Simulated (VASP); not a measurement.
Calculation: PBE GGA, VASP's PBE PAW potentials (set 64) (plane waves; VASP).

The input files of a VASP run:

File POSCAR:
```
Ba
1
   -2.5100000000     2.5100000000     2.5100000000
    2.5100000000    -2.5100000000     2.5100000000
    2.5100000000     2.5100000000    -2.5100000000
Ba
1
Direct
  0.0000000000   0.0000000000   0.0000000000
```

**KPOINTS**
```
Automatic mesh
0
G
  8 8 8
```

### INCAR
```
ALGO = Normal
EDIFF = 1E-6
ENCUT = 300
GGA = PE
ISIF = 2
ISMEAR = -1
LASPH = .TRUE.
LCHARG = .FALSE.
LMAXMIX = 4
LREAL = .FALSE.
LWAVE = .FALSE.
NELM = 100
PREC = Accurate
SIGMA = 0.136
SYSTEM = Ba
```

POTCAR, in this order: Ba_sv (PBE.64 set). Program: vasp_std.

Output of the run:

**OSZICAR**
```
       N       E                     dE             d eps       ncg     rms          rms(c)
DAV:   1     0.412290760584E+02    0.41229E+02   -0.33297E+03   522   0.594E+02
DAV:   2    -0.227033106977E+00   -0.41456E+02   -0.40923E+02   593   0.127E+02
DAV:   3    -0.189605832485E+01   -0.16690E+01   -0.16600E+01   664   0.276E+01
DAV:   4    -0.194875357556E+01   -0.52695E-01   -0.52630E-01   841   0.426E+00
DAV:   5    -0.194898859248E+01   -0.23502E-03   -0.23491E-03   693   0.235E-01    0.165E+00
DAV:   6    -0.194879050477E+01    0.19809E-03   -0.25805E-03   792   0.569E-01    0.983E-01
DAV:   7    -0.194930672831E+01   -0.51622E-03   -0.55036E-03   591   0.844E-01    0.392E-02
DAV:   8    -0.194946511447E+01   -0.15839E-03   -0.30873E-04   823   0.120E-01    0.302E-02
DAV:   9    -0.194947567629E+01   -0.10562E-04   -0.68971E-06   677   0.252E-02    0.709E-03
DAV:  10    -0.194947738149E+01   -0.17052E-05   -0.54372E-06   678   0.166E-02    0.127E-03
DAV:  11    -0.194947691937E+01    0.46212E-06   -0.27083E-07   363   0.493E-03
   1 F= -.19494769E+01 E0= -.19060407E+01  d E =-.868725E-01
```

OUTCAR:
```
------------------------ aborting loop because EDIFF is reached ----------------------------------------
  FORCE on cell =-STRESS in cart. coord.  units (eV):
  Direction    XX          YY          ZZ          XY          YZ          ZX
  --------------------------------------------------------------------------------------
  Total        0.0327965      0.0327965      0.0327965      0.0000000      0.0000000      0.0000000
  in kB        0.8307253      0.8307253      0.8307253      0.0000000      0.0000000      0.0000000
  external PRESSURE =       0.8307253 kB  Pullay stress =       0.0000000 kB
  volume of cell :       63.25
      direct lattice vectors                 reciprocal lattice vectors
    -2.510000000  2.510000000  2.510000000     0.000000000  0.199203187  0.199203187
     2.510000000 -2.510000000  2.510000000     0.199203187  0.000000000  0.199203187
     2.510000000  2.510000000 -2.510000000     0.199203187  0.199203187  0.000000000
 POSITION                                       TOTAL-FORCE (eV/Angst)
 -----------------------------------------------------------------------------------
      0.00000      0.00000      0.00000         0.000000      0.000000      0.000000
 -----------------------------------------------------------------------------------
    total drift:                                0.000000      0.000000      0.000000
  FREE ENERGIE OF THE ION-ELECTRON SYSTEM (eV)
  ---------------------------------------------------
  free  energy   TOTEN  =        -1.9494769194 eV

  energy  without entropy=       -1.8626044569  energy(sigma->0) =       -1.90604069
```
(Selected blocks of OUTCAR.)

**OUTCAR**
```
 val. band max:        1.5565665748   @ k =  -0.3750   0.5000   0.2500

 cond. band min:       1.7522459036   @ k =   0.2500   0.2500   0.1250


 Fermi energy:         1.6555289237

 k-point     1 :       0.0000    0.0000    0.0000
  band No.  band energies     occupation
      1     -27.2511      2.00000
      2     -12.2034      2.00000
      3     -12.2034      2.00000
      4     -12.2034      2.00000
      5      -1.1149      2.00000
      6       3.4619      0.00000
      7       3.4619      0.00000
      8       3.4619      0.00000
      9       4.8584      0.00000

 k-point     2 :       0.1250    0.0000    0.0000
  band No.  band energies     occupation
      1     -27.2449      2.00000
      2     -12.2743      2.00000
      3     -12.2253      2.00000
      4     -12.2038      2.00000
      5      -0.8292      2.00000
      6       3.2382      0.00002
      7       3.3092      0.00001
      8       3.7572      0.00000
      9       4.5746      0.00000

 k-point     3 :       0.2500    0.0000    0.0000
  band No.  band energies     occupation
      1     -27.2299      2.00000
      2     -12.4390      2.00000
      3     -12.2774      2.00000
      4     -12.2048      2.00000
      5      -0.1076      2.00000
      6       2.7924      0.00047
      7       2.8017      0.00044
      8       4.6081      0.00000
      9       4.6178      0.00000

 k-point     4 :       0.3750    0.0000    0.0000
  band No.  band energies     occupation
      1     -27.2148      2.00000
      2     -12.5951      2.00000
      3     -12.3285      2.00000
      4     -12.2060      2.00000
      5       0.5705      1.99931
      6       2.4542      0.00562
      7       2.6239      0.00162
      8       4.8494      0.00000
      9       5.1770      0.00000

 k-point     5 :       0.5000    0.0000    0.0000
  band No.  band energies     occupation
      1     -27.2085      2.00000
      2     -12.6575      2.00000
      3     -12.3494      2.00000
...
```

Ba is a metal: the spacing between the printed "val. band max" and "cond. band min" comes from the finite k-mesh and is no band gap. Unless said otherwise, spin-orbit coupling is left out, though it shifts the bands of the heavy elements here.

The structure is a typed bcc Ba crystal. The cell was not relaxed at this level.
